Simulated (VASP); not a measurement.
VASP runs on TcSe (space group I4_1md) share one base input (PBE GGA, plane waves, VASP's PBE PAW potentials (set 64)) and change the settings named in each case.

INCAR:
```
! general
SYSTEM   =  TcSe
PREC     =  Accurate
ENCUT    =  300
LREAL    =  F
LASPH    =  T

! electronic loop
EDIFF    =  1E-6
NELM     =  100
ALGO     =  Normal
LMAXMIX  =  4

! smearing
ISMEAR   =  -1
SIGMA    =  0.1

! functional
GGA      =  PE

! ions
ISIF     =  2

! output
LWAVE    =  F
LCHARG   =  F
```

**KPOINTS**
```
Automatic mesh
0
Gamma
5 5 5
0 0 0
```

### POSCAR
```
TcSe
1
   -1.6398140000     1.6398140000     5.5516040000
    1.6398140000    -1.6398140000     5.5516040000
    1.6398140000     1.6398140000    -5.5516040000
Tc Se
2 2
Direct
  0.7500000000   0.7500000000   0.0000000000
  0.5000000000   0.0000000000   0.5000000000
  0.1660000000   0.1660000000   0.0000000000
  0.9160000000   0.4160000000   0.5000000000
```

POTCAR, in this order: Tc_pv Se (PBE.64 set). Program: vasp_std.

| change | E(σ→0) (eV/atom) | pressure (GPa) | largest force (eV/Å) | −TS (eV) |
|---|---|---|---|---|
| base run | -6.5278 | 20.38 | 0.220 | -0.1324 |
| GGA = PS | -7.2818 | 12.67 | 0.229 | -0.1340 |
| GGA_COMPAT = .FALSE., LNONCOLLINEAR = .TRUE., LSORBIT = .TRUE., MAGMOM = 0.0 0.0 0.0 0.0 0.0 0.0 0.0 0.0 0.0 0.0 0.0 0.0, program vasp_ncl | -6.5863 | … | … | … |
| KPOINTS 8×8×8 Γ-centred mesh | -6.5269 | … | … | … |

Problem. What belongs in the gaps?

Solution. 
- KPOINTS 8×8×8 Γ-centred mesh, pressure (GPa): 20.48
- KPOINTS 8×8×8 Γ-centred mesh, largest force (eV/Å): 0.167
- KPOINTS 8×8×8 Γ-centred mesh, −TS (eV): -0.1417
- GGA_COMPAT = .FALSE., LNONCOLLINEAR = .TRUE., LSORBIT = .TRUE., MAGMOM = 0.0 0.0 0.0 0.0 0.0 0.0 0.0 0.0 0.0 0.0 0.0 0.0, program vasp_ncl, pressure (GPa): 20.56
- GGA_COMPAT = .FALSE., LNONCOLLINEAR = .TRUE., LSORBIT = .TRUE., MAGMOM = 0.0 0.0 0.0 0.0 0.0 0.0 0.0 0.0 0.0 0.0 0.0 0.0, program vasp_ncl, largest force (eV/Å): 0.214
- GGA_COMPAT = .FALSE., LNONCOLLINEAR = .TRUE., LSORBIT = .TRUE., MAGMOM = 0.0 0.0 0.0 0.0 0.0 0.0 0.0 0.0 0.0 0.0 0.0 0.0, program vasp_ncl, −TS (eV): -0.1310

Energies of different potentials or functionals have different zeros.  At 300 eV the pressure can carry a Pulay error. The largest force and −TS are not converged on the 5×5×5 mesh: going to 8×8×8 moves them by more than PBEsol or spin–orbit coupling does, so the small shifts in those two columns hold only for this mesh.

Left out are runs that ran out of time, are held back, or changed the cell or the kind of run, fixed moments of cells without a moment, rows past the twelfth, gaps on odd meshes, pressures of charged cells and columns that move by less than the noise.

The structure was generated: TcSe was put into an ordered model structure, which need not be its known phase. The cell was not relaxed at this level, forces remain on its atoms.
